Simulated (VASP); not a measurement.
Computed with modified Becke-Johnson potential (mBJ) with spin-orbit coupling, VASP's PBE PAW potentials (set 64) (plane waves; VASP).

Input for VASP

**POSCAR**
```
SnSe2
1
    3.8788495978     0.0000000000     0.0000000000
   -1.9394247989     3.3591822904     0.0000000000
    0.0000000000     0.0000000000     6.8287738590
Sn Se
1 2
Direct
  0.0000000000   0.0000000000   0.0000000000
  0.6666670000   0.3333330000   0.7667307789
  0.3333330000   0.6666670000   0.2332692211
```

KPOINTS:
```
K-points
0
Gamma
 6 6 4
```

File KPOINTS_OPT:
```
k-points along high-symmetry lines
7
Line-mode
Reciprocal
  0.000000   0.000000   0.000000 ! GAMMA
  0.500000   0.000000   0.000000 ! M

  0.500000   0.000000   0.000000 ! M
  0.333333   0.333333   0.000000 ! K

  0.333333   0.333333   0.000000 ! K
  0.000000   0.000000   0.000000 ! GAMMA

  0.000000   0.000000   0.000000 ! GAMMA
  0.000000   0.000000   0.500000 ! A

  0.000000   0.000000   0.500000 ! A
  0.500000   0.000000   0.500000 ! L

  0.500000   0.000000   0.500000 ! L
  0.333333   0.333333   0.500000 ! H

  0.333333   0.333333   0.500000 ! H
  0.000000   0.000000   0.500000 ! A

  0.500000   0.000000   0.500000 ! L
  0.500000   0.000000   0.000000 ! M

  0.333333   0.333333   0.500000 ! H
  0.333333   0.333333   0.000000 ! K
```

**INCAR**
```
SYSTEM = SnSe2
PREC = Accurate
ENCUT = 400
EDIFF = 1E-6
NELM = 200
ALGO = Normal
LREAL = .FALSE.
LASPH = .TRUE.
ISMEAR = 0
SIGMA = 0.05
METAGGA = MBJ
LMIXTAU = .TRUE.
LMAXMIX = 4
LWAVE = .FALSE.
LCHARG = .FALSE.
ISIF = 0
LSORBIT = .TRUE.
MAGMOM = 0 0 0 0 0 0 0 0 0
GGA_COMPAT = .FALSE.
```

POTCAR, in this order: Sn_d Se (PBE.64 set). Program: vasp_ncl. Read from the step before: WAVECAR.

Output

### OSZICAR
```
       N       E                     dE             d eps       ncg     rms          rms(c)
DAV:   1     0.541985942641E+03    0.54199E+03   -0.31358E+00  1816   0.207E+01    0.389E+00
DAV:   2     0.541787167720E+03   -0.19877E+00   -0.23741E+00  1640   0.152E+01    0.830E+00
DAV:   3     0.541270617155E+03   -0.51655E+00   -0.22948E-01  2054   0.317E+00    0.114E+01
DAV:   4     0.542347516217E+03    0.10769E+01   -0.10251E-01  1772   0.293E+00    0.581E+00
DAV:   5     0.543026162729E+03    0.67865E+00   -0.62899E-01  1724   0.362E+00    0.278E+00
DAV:   6     0.543067505759E+03    0.41343E-01   -0.12388E-02  1874   0.868E-01    0.277E+00
DAV:   7     0.543071005396E+03    0.34996E-02   -0.56612E-04  2130   0.143E-01    0.280E+00
DAV:   8     0.543485100554E+03    0.41410E+00   -0.15044E-02  1698   0.110E+00    0.111E+00
DAV:   9     0.543715248021E+03    0.23015E+00   -0.80564E-03  1822   0.624E-01    0.706E-01
DAV:  10     0.543760439811E+03    0.45192E-01   -0.25162E-03  1800   0.455E-01    0.677E-01
DAV:  11     0.543815473568E+03    0.55034E-01   -0.59353E-03  1640   0.500E-01    0.942E-01
DAV:  12     0.543859156829E+03    0.43683E-01   -0.11509E-02  1640   0.729E-01    0.870E-01
DAV:  13     0.543856943885E+03   -0.22129E-02   -0.11354E-03  1660   0.259E-01    0.804E-01
DAV:  14     0.543844070127E+03   -0.12874E-01   -0.18809E-04  1782   0.114E-01    0.619E-01
DAV:  15     0.543828019661E+03   -0.16050E-01   -0.86971E-05  1572   0.676E-02    0.464E-01
DAV:  16     0.543793032837E+03   -0.34987E-01   -0.18407E-04  1732   0.106E-01    0.193E-01
DAV:  17     0.543789014034E+03   -0.40188E-02   -0.51337E-05  1772   0.599E-02    0.196E-01
DAV:  18     0.543785860870E+03   -0.31532E-02   -0.50717E-06  2102   0.163E-02    0.177E-01
DAV:  19     0.543782483877E+03   -0.33770E-02   -0.54818E-06  1510   0.218E-02    0.162E-01
DAV:  20     0.543765734609E+03   -0.16749E-01   -0.42129E-05  1480   0.427E-02    0.597E-02
DAV:  21     0.543758201002E+03   -0.75336E-02   -0.11197E-04  1644   0.716E-02    0.161E-02
DAV:  22     0.543760648485E+03    0.24475E-02   -0.17648E-05  2098   0.401E-02    0.816E-03
DAV:  23     0.543758413133E+03   -0.22354E-02   -0.19369E-06  1560   0.107E-02    0.139E-02
DAV:  24     0.543758048610E+03   -0.36452E-03   -0.23308E-06  1466   0.138E-02    0.672E-03
DAV:  25     0.543756297723E+03   -0.17509E-02   -0.59443E-07   982   0.795E-03    0.130E-02
DAV:  26     0.543757188289E+03    0.89057E-03   -0.57561E-07   864   0.816E-03    0.299E-03
DAV:  27     0.543757098539E+03   -0.89751E-04   -0.84371E-08   834   0.273E-03    0.314E-03
DAV:  28     0.543756978921E+03   -0.11962E-03   -0.67372E-08   834   0.223E-03    0.349E-03
DAV:  29     0.543757215625E+03    0.23670E-03   -0.55920E-08   832   0.179E-03    0.993E-04
DAV:  30     0.543757295106E+03    0.79480E-04   -0.17495E-08   834   0.116E-03    0.301E-04
DAV:  31     0.543757342634E+03    0.47528E-04   -0.70672E-09   830   0.739E-04    0.127E-04
DAV:  32     0.543757353970E+03    0.11336E-04   -0.35166E-09   834   0.478E-04    0.147E-04
DAV:  33     0.543757357484E+03    0.35140E-05   -0.21715E-09   834   0.414E-04    0.160E-04
DAV:  34     0.543757349670E+03   -0.78141E-05   -0.11374E-09   834   0.300E-04    0.981E-05
DAV:  35     0.543757332870E+03   -0.16800E-04   -0.73870E-10   832   0.218E-04    0.630E-05
DAV:  36     0.543757341956E+03    0.90862E-05   -0.44033E-10   828   0.157E-04    0.449E-05
DAV:  37     0.543757336797E+03   -0.51592E-05   -0.25437E-10   828   0.111E-04    0.196E-05
DAV:  38     0.543757339227E+03    0.24294E-05   -0.14118E-10   824   0.843E-05    0.315E-05
DAV:  39     0.543757338984E+03   -0.24265E-06   -0.88573E-11   820   0.702E-05
   1 F= 0.54375734E+03 E0= 0.54375734E+03  d E =-.981820E-13  mag=    -0.0000     0.0000    -0.0000
       N       E                     dE             ncg
       N       E                     dE             ncg
       N       E                     dE             ncg
```

OUTCAR:
```
------------------------ aborting loop because EDIFF is reached ----------------------------------------
  volume of cell :       88.98
      direct lattice vectors                 reciprocal lattice vectors
     3.878849598  0.000000000  0.000000000     0.257808398  0.148845748  0.000000000
    -1.939424799  3.359182290  0.000000000     0.000000000  0.297691496  0.000000000
     0.000000000  0.000000000  6.828773859     0.000000000  0.000000000  0.146439174
 POSITION                                       TOTAL-FORCE (eV/Angst)
 -----------------------------------------------------------------------------------
      0.00000      0.00000      0.00000        -0.000000      0.000000      0.000000
      1.93943      1.11973      5.23583         0.000000     -0.000000      0.895144
     -0.00000      2.23946      1.59294         0.000000      0.000000     -0.895144
 -----------------------------------------------------------------------------------
    total drift:                                0.000000      0.000000      0.000000
  FREE ENERGIE OF THE ION-ELECTRON SYSTEM (eV)
  ---------------------------------------------------
  free  energy   TOTEN  =       543.7573389840 eV

  energy  without entropy=      543.7573389840  energy(sigma->0) =      543.75733898

     CMBJ =    1.0000

     CMBJA=   -0.0120

     CMBJB=    1.0230

     CMBJE=    0.5000

    CMBJ =    1.2597

 Ion:    1  E_soc:     -0.0807469

 Ion:    2  E_soc:     -0.0412305

 Ion:    3  E_soc:     -0.0412305
```
(Selected blocks of OUTCAR.)

OUTCAR:
```
 val. band max:        2.7483838879   @ k =   0.0000   0.0000   0.5000

 cond. band min:       4.0252097406   @ k =   0.5000   0.0000   0.5000


 Fermi energy:         2.9807879921

 k-point     1 :       0.0000    0.0000    0.0000
  band No.  band energies     occupation
      1     -19.4548      1.00000
      2     -19.4548      1.00000
      3     -19.4351      1.00000
      4     -19.4351      1.00000
      5     -18.4267      1.00000
      6     -18.4267      1.00000
      7     -18.4061      1.00000
      8     -18.4061      1.00000
      9     -18.3405      1.00000
     10     -18.3405      1.00000
     11     -10.3963      1.00000
     12     -10.3963      1.00000
     13      -9.1055      1.00000
     14      -9.1055      1.00000
     15      -2.5138      1.00000
     16      -2.5138      1.00000
     17       1.9513      1.00000
     18       1.9513      1.00000
     19       2.3800      1.00000
     20       2.3800      1.00000
     21       2.4303      1.00000
     22       2.4303      1.00000
     23       2.4500      1.00000
     24       2.4500      1.00000
     25       2.7046      1.00000
     26       2.7046      1.00000
     27       4.5258      0.00000
     28       4.5258      0.00000
     29       6.5250      0.00000
     30       6.5250      0.00000
     31       7.6806      0.00000
     32       7.6806      0.00000
     33       8.0508      0.00000
     34       8.0508      0.00000

 k-point     2 :       0.1667   -0.0000    0.0000
  band No.  band energies     occupation
      1     -19.4539      1.00000
      2     -19.4539      1.00000
      3     -19.4364      1.00000
      4     -19.4364      1.00000
      5     -18.4256      1.00000
      6     -18.4256      1.00000
      7     -18.4092      1.00000
      8     -18.4092      1.00000
      9     -18.3376      1.00000
     10     -18.3376      1.00000
     11     -10.1579      1.00000
     12     -10.1579      1.00000
     13      -8.9546      1.00000
     14      -8.9546      1.00000
...
```

mBJ is a potential without an energy functional, so only the levels count. Without a dispersion term in the relaxation, distances and binding between the weakly bound layers, chains or molecules are unreliable, and so is what depends on them.

The structure comes from a computed database's SnSe2 entry (P-3m1); how it stands against other phases isn't given here. It was relaxed first, which changed the volume by +7 %. The cell's shape comes from a PBE relaxation.
